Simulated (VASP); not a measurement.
VASP runs on CaZn$_{2}$P$_{2}$ (space group P-3m1) share one base input (PBE GGA, plane waves, VASP's PBE PAW potentials (set 64)) and change the settings named in each case.

### INCAR
```
! general
SYSTEM  = Ca(ZnP)2
PREC    = Accurate
ENCUT   = 400
LREAL   = F
LASPH   = T

! electronic loop
EDIFF   = 1E-6
NELM    = 100
ALGO    = Normal
LMAXMIX = 4

! smearing
ISMEAR  = 0
SIGMA   = 0.05

! functional
GGA     = PE

! ions
ISIF    = 2

! output
LWAVE   = F
LCHARG  = F
```

### KPOINTS
```
Automatic mesh
0
gamma
  6 6 3
0 0 0
```

POSCAR:
```
Ca(ZnP)2
4.015430
  1.0000000000   0.0000000000   0.0000000000
 -0.5000000000   0.8660253074   0.0000000000
  0.0000000000   0.0000000000   1.6966750759
Ca Zn P
1 2 2
direct
  0.0000000000   0.0000000000   0.0000000000
  0.3333330000   0.6666670000   0.6332800000
  0.6666670000   0.3333330000   0.3667200000
  0.6666670000   0.3333330000   0.7362500000
  0.3333330000   0.6666670000   0.2637500000
```

POTCAR, in this order: Ca_sv Zn P (PBE.64 set). Program: vasp_std.

```json
[
 {"change": "base run", "E(σ→0) (eV/atom)": "-3.6862", "pressure (GPa)": "1.41", "largest force (eV/Å)": "0.172"},
 {"change": "LDAU = .TRUE., LDAUJ = 0 0 0, LDAUL = -1 2 -1, LDAUTYPE = 2, LDAUU = 0 1.0 0", "E(σ→0) (eV/atom)": "-3.6449", "pressure (GPa)": "1.25", "largest force (eV/Å)": "0.148"},
 {"change": "LDAU = .TRUE., LDAUJ = 0 0 0, LDAUL = -1 2 -1, LDAUTYPE = 2, LDAUU = 0 2.0 0", "E(σ→0) (eV/atom)": "-3.6073", "pressure (GPa)": "1.08", "largest force (eV/Å)": "0.120"},
 {"change": "LDAU = .TRUE., LDAUJ = 0 0 0, LDAUL = -1 2 -1, LDAUTYPE = 2, LDAUU = 0 3.0 0", "E(σ→0) (eV/atom)": "-3.5733", "pressure (GPa)": "0.88", "largest force (eV/Å)": "0.089"},
 {"change": "LDAU = .TRUE., LDAUJ = 0 0 0, LDAUL = -1 2 -1, LDAUTYPE = 2, LDAUU = 0 4.0 0", "E(σ→0) (eV/atom)": "-3.5429", "pressure (GPa)": "0.64", "largest force (eV/Å)": "0.054"},
 {"change": "LDAU = .TRUE., LDAUJ = 0 0 0, LDAUL = -1 2 -1, LDAUTYPE = 2, LDAUU = 0 5.0 0", "E(σ→0) (eV/atom)": "-3.5163", "pressure (GPa)": "0.38", "largest force (eV/Å)": "0.051"},
 {"change": "LDAU = .TRUE., LDAUJ = 0 0 0, LDAUL = -1 2 -1, LDAUTYPE = 2, LDAUU = 0 6.0 0", "E(σ→0) (eV/atom)": "-3.4934", "pressure (GPa)": "[?]", "largest force (eV/Å)": "[?]"},
 {"change": "LDAU = .TRUE., LDAUJ = 0 0 0, LDAUL = -1 2 -1, LDAUTYPE = 2, LDAUU = 0 8.0 0", "E(σ→0) (eV/atom)": "-3.4591", "pressure (GPa)": "-0.60", "largest force (eV/Å)": "0.132"},
 {"change": "LDAU = .TRUE., LDAUJ = 0 0 0, LDAUL = -1 2 -1, LDAUTYPE = 2, LDAUU = 0 5.0 0, LMAXMIX = 2", "E(σ→0) (eV/atom)": "-3.5163", "pressure (GPa)": "0.38", "largest force (eV/Å)": "0.051"}
]
```

Task: Some entries are withheld; supply them.

Result: 
- LDAU = .TRUE., LDAUJ = 0 0 0, LDAUL = -1 2 -1, LDAUTYPE = 2, LDAUU = 0 6.0 0, pressure (GPa): 0.08
- LDAU = .TRUE., LDAUJ = 0 0 0, LDAUL = -1 2 -1, LDAUTYPE = 2, LDAUU = 0 6.0 0, largest force (eV/Å): 0.066

Energies of different potentials or functionals have different zeros.

Left out are runs that ran out of time, are held back, or changed the cell or the kind of run, fixed moments of cells without a moment, rows past the twelfth, gaps on odd meshes, pressures of charged cells and columns that move by less than the noise.

The structure comes from a computed database's CaZn2P2 entry (P-3m1); how it stands against other phases isn't given here. The cell was not relaxed at this level, forces remain on its atoms.
